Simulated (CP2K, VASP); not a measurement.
An input for CP2K (PBE, GPW, DZVP-MOLOPT-SR-GTH basis, GTH-PBE potentials (GTH_POTENTIALS)):

```
&GLOBAL
  PROJECT srtio3
  RUN_TYPE ENERGY_FORCE
  PRINT_LEVEL LOW
&END GLOBAL
&FORCE_EVAL
  METHOD Quickstep
  STRESS_TENSOR ANALYTICAL
  &DFT
    BASIS_SET_FILE_NAME BASIS_MOLOPT
    POTENTIAL_FILE_NAME GTH_POTENTIALS
    &QS
      METHOD GPW
      EPS_DEFAULT 1E-10
    &END QS
    &MGRID
      CUTOFF 600
      REL_CUTOFF 50
      NGRIDS 5
    &END MGRID
    &SCF
      SCF_GUESS ATOMIC
      EPS_SCF 1E-7
      MAX_SCF 100
      ADDED_MOS 8
      &DIAGONALIZATION
        ALGORITHM STANDARD
      &END DIAGONALIZATION
      &MIXING
        METHOD BROYDEN_MIXING
        ALPHA 0.2
        NBUFFER 10
      &END MIXING
      &SMEAR ON
        METHOD FERMI_DIRAC
        ELECTRONIC_TEMPERATURE [K] 232.09
      &END SMEAR
    &END SCF
    &KPOINTS
      SCHEME MONKHORST-PACK 6 6 6
      GAMMA_CENTERED T
    &END KPOINTS
    &XC
      &XC_FUNCTIONAL PBE
      &END XC_FUNCTIONAL
    &END XC
    &PRINT
      &MO
        EIGENVALUES T
        OCCUPATION_NUMBERS T
        NDIGITS 8
        FILENAME mo
        &EACH
          QS_SCF 0
        &END EACH
        ADD_LAST NUMERIC
      &END MO
      &MULLIKEN OFF
      &END MULLIKEN
    &END PRINT
  &END DFT
  &SUBSYS
    &CELL
      ABC 3.98895800 3.98895800 3.98895800
      ALPHA_BETA_GAMMA 90.00000000 90.00000000 90.00000000
      PERIODIC XYZ
    &END CELL
    &COORD
      SCALED
      Sr      -0.01877200     0.01165100     0.00900600
      Ti       0.50011700     0.50699000     0.48927600
      O        0.50737700    -0.00860300     0.49457000
      O        0.00332400     0.49687600     0.50368000
      O        0.50795400     0.49308600     0.00346700
    &END COORD
    &KIND Sr
      BASIS_SET DZVP-MOLOPT-SR-GTH-q10
      POTENTIAL GTH-PBE-q10
    &END KIND
    &KIND Ti
      BASIS_SET DZVP-MOLOPT-SR-GTH-q12
      POTENTIAL GTH-PBE-q12
    &END KIND
    &KIND O
      BASIS_SET DZVP-MOLOPT-SR-GTH-q6
      POTENTIAL GTH-PBE-q6
    &END KIND
  &END SUBSYS
  &PRINT
    &FORCES ON
    &END FORCES
    &STRESS_TENSOR ON
    &END STRESS_TENSOR
  &END PRINT
&END FORCE_EVAL
```

Problem. Translate it to VASP.

Solution. One set of files that does it:

**KPOINTS**
```
Automatic mesh
0
Gamma
6 6 6
0 0 0
```

### POSCAR
```
SrTiO3
3.9889580
  1.0000000000   0.0000000000   0.0000000000
  0.0000000000   1.0000000000   0.0000000000
  0.0000000000   0.0000000000   1.0000000000
Sr Ti O
1 1 3
Cart
 -0.0187720000   0.0116510000   0.0090060000
  0.5001170000   0.5069900000   0.4892760000
  0.5073770000  -0.0086030000   0.4945700000
  0.0033240000   0.4968760000   0.5036800000
  0.5079540000   0.4930860000   0.0034670000
```

### INCAR
```
EDIFF  =  1E-6
LWAVE  =  .FALSE.
ISMEAR  =  -1   # Fermi-Dirac
SIGMA  =  0.02   # width (eV)
ISIF  =  2
LASPH  =  .TRUE.   # aspherical one-centre terms
ALGO  =  Normal   # blocked Davidson
PREC  =  Accurate
NELM  =  100   # most electronic steps
LCHARG  =  .FALSE.
SYSTEM  =  SrTiO3
ENCUT  =  400   # plane-wave cut-off (eV)
GGA  =  PE   # PBE
LMAXMIX  =  4   # l cut-off of mixed one-centre charges
LREAL  =  .FALSE.
```

POTCAR, in this order: Sr_sv Ti_sv O (PBE.64 set). Program: vasp_std.

The two runs describe the same crystal, functional and task. Each code takes its own potentials, basis and convergence tests.

The structure is a typed SrTiO3 crystal (Pm-3m). The cell was not relaxed at this level, atoms are displaced from their ideal sites, and it may have been scaled.
